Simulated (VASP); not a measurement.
# Mg2TeS: relaxation of cell and atoms with PBE

The system is Mg2TeS.

```
Mg Te S
1.0
     5.17120    0.00000    0.00000
    -2.58560    4.47839    0.00000
     0.00000    0.00000   10.29281
Mg Te S
4 2 2
Direct
  0.33333 0.66667 0.58080
  0.66667 0.33333 0.08080
  0.33333 0.66667 0.91920
  0.66667 0.33333 0.41920
  0.00000 0.00000 0.25000
  0.00000 0.00000 0.75000
  0.33333 0.66667 0.25000
  0.66667 0.33333 0.75000
```

The cell was built by a generator and needn't be a form met in nature.

| Quantity | Value |
| --- | --- |
| Program | VASP 6.6.1 |
| Task | relaxation of cell and atoms |
| Functional | PBE |
| Potentials or basis | VASP PAW PBE potentials, release 64 (Mg, Te, S) |
| Cutoff | 520 eV |
| k mesh | 3 × 3 × 2 |
| Occupations | gaussian, width 0.15 eV |
| Spin | no spin polarisation |
| Further INCAR settings | PREC = Normal; ALGO = Fast; EDIFF = 0.0001; IBRION = 2; EDIFFG = -0.08; NSW = 24; ISIF = 3 |

```yaml
Relaxed_volume: 24.48 Å³/atom
Relaxed_cell: a = 5.514 Å, b = 5.514 Å, c = 7.438 Å, α = 90.00°, β = 90.00°, γ = 120.00°
Space_group_after_relaxing_to_0.05_Å: P6_3/mmc (No. 194)
Energy_gained_by_relaxing: 300.6 meV/atom
Ionic_steps: 17
Pressure_after_relaxing: 0.0 GPa
Largest_force_after_relaxing: 0.038 eV/Å
Band_gap_on_the_k_mesh: none (metal or under the smearing width)
```

Forces on the atoms (eV/Å):
```
Mg   0.000  0.000 -0.038
Mg   0.000  0.000 -0.038
Mg   0.000  0.000  0.038
Mg   0.000  0.000  0.038
Te   0.000  0.000  0.000
Te   0.000  0.000  0.000
S    0.000  0.000  0.000
S    0.000  0.000  0.000
```

Stress tensor (GPa, compression positive):
```
-0.09  0.00  0.00
 0.00 -0.09  0.00
 0.00  0.00  0.29
```

The path:
| step | energy change (eV) | largest force (eV/Å) | pressure (GPa) | volume (Å³) |
| --- | --- | --- | --- | --- |
| 1 | 0.0000 | 0.1220 | -4.61 | 238.37 |
| 2 | -0.5791 | 0.0039 | -1.25 | 209.97 |
| 3 | -0.6163 | 0.0304 | -0.28 | 203.65 |
| 4 | -0.6185 | 0.0439 | 0.19 | 201.20 |
| 5 | -0.6994 | 0.0587 | 0.17 | 199.37 |
| 6 | -1.0872 | 0.0792 | 0.45 | 193.26 |
| 7 | -2.0768 | 0.5421 | 3.48 | 178.21 |
| 8 | -2.1362 | 0.5405 | 3.41 | 179.29 |
| 9 | -2.2151 | 0.5677 | 3.34 | 182.32 |
| 10 | -2.2243 | 0.5629 | 3.23 | 181.46 |
| 11 | -2.2889 | 0.4681 | 2.40 | 184.28 |
| 12 | -2.3734 | 0.2865 | 0.77 | 190.63 |
| 13 | -2.3316 | 0.0276 | -1.81 | 203.76 |
| 14 | -2.3887 | 0.1752 | -0.25 | 195.21 |
| 15 | -2.3888 | 0.1822 | -0.16 | 194.85 |
| 16 | -2.3970 | 0.1443 | -0.14 | 195.15 |
| 17 | -2.4045 | 0.0382 | 0.04 | 195.88 |

Final structure:
```
CELL_PARAMETERS angstrom
5.51449 0.00000 0.00000
-2.75724 4.77569 0.00000
0.00000 0.00000 7.43783
ATOMIC_POSITIONS crystal
Mg 0.33333 0.66667 0.57132
Mg 0.66667 0.33333 0.07132
Mg 0.33333 0.66667 0.92868
Mg 0.66667 0.33333 0.42868
Te 0.00000 0.00000 0.25000
Te 0.00000 0.00000 0.75000
S 0.33333 0.66667 0.25000
S 0.66667 0.33333 0.75000
```

Levels at points of the mesh, in eV from the Fermi level:
| k point | band 12 | band 13 | band 14 | band 15 | band 16 | band 17 | band 18 | band 19 | band 20 | band 21 |
| --- | --- | --- | --- | --- | --- | --- | --- | --- | --- | --- |
| (0.00, 0.00, 0.00) | -2.34 | -1.85 | -1.85 | -1.80 | -1.80 | -1.36 | 0.11 | 1.78 | 1.78 | 2.29 |
| (0.00, 0.00, 0.50) | -2.02 | -2.02 | -2.02 | -1.99 | -1.99 | -1.18 | -1.18 | 2.13 | 2.13 | 3.03 |

Run time: 3.8 min on 1 thread of Intel(R) Xeon(R) Platinum 8488C (Sapphire Rapids), on a shared host, peak memory 0.25 GiB.

Caveat: the k mesh is coarse (spacing up to 0.47 Å⁻¹), so the values aren't converged; the volume moved by over 15 % at a fixed basis, so the end points are rough. Spin-orbit coupling is left out, which matters for the levels of Te.
